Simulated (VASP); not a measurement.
Here is the system:

```yaml
crystal:
  lattice:
    - [2.92551, 0.00000, 0.00000]
    - [-1.46276, 2.53357, 0.00000]
    - [0.00000, 0.00000, 5.84812]
  atoms:
    - { symbol: Nb, position: [0.00000, 0.00000, 0.00000] }
    - { symbol: Nb, position: [0.00000, 0.00000, 0.50000] }
    - { symbol: N, position: [0.33333, 0.66667, 0.25000] }
    - { symbol: N, position: [0.66667, 0.33333, 0.75000] }
```

Level of theory: r2SCAN meta-GGA, VASP's PBE PAW potentials (set 64) (plane waves; VASP). Numerical set-up: 520 eV cut-off, 13×13×6 Γ-centred mesh, tetrahedra with Blöchl corrections, potentials Nb_sv N.

The cores are frozen, which limits the accuracy of field gradients.

Give the principal components of the electric field gradient (V/Å²) and the asymmetry η at each nucleus.

```csv
atom,Vxx,Vyy,Vzz,η
Nb1,29.3,29.3,-58.6,0.00
Nb2,29.3,29.3,-58.6,0.00
N3,-3.9,-3.9,7.7,0.00
N4,-3.9,-3.9,7.7,0.00
```

The structure was generated: NbN was put into the NiAs type type (P6_3/mmc), which need not be its known phase. It was relaxed first, which changed the volume by -31 %.
